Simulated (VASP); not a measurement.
**Cu (space group I4/mmm): computed properties**

Level of theory: r2SCAN meta-GGA, VASP's PBE PAW potentials (set 64) (plane waves; VASP).

```yaml
space_group: I4/mmm (139)
cell: a = b = 2.8800 Å, c = 2.7583 Å, α = β = γ = 90.00°
volume_per_atom: 11.44 Å³/atom
band gap (over mesh and band path): none (metal, semimetal or under 0.01 eV)
density: 9.22 g/cm³
```

```cif
data_Cu2
_chemical_formula_sum 'Cu2'
_space_group_name_H-M_alt 'I4/mmm'
_space_group_IT_number 139
_space_group_name_Hall '-I 4 2'
_cell_length_a 2.88003
_cell_length_b 2.88003
_cell_length_c 2.75828
_cell_angle_alpha 90.000
_cell_angle_beta 90.000
_cell_angle_gamma 90.000
loop_
_atom_site_label
_atom_site_type_symbol
_atom_site_symmetry_multiplicity
_atom_site_Wyckoff_symbol
_atom_site_fract_x
_atom_site_fract_y
_atom_site_fract_z
_atom_site_occupancy
Cu1 Cu 2 a 0.00000 0.00000 0.00000 1
```
(The calculation used a cell of 1 atom; values per cell refer to that cell.)

The structure comes from a computed database's Cu entry (I4/mmm); it is a hypothetical body-centred tetragonal form, not ordinary copper, which is face-centred cubic (Fm-3m). It was relaxed first. Symmetry was kept, so distortions that lower it aren't found.
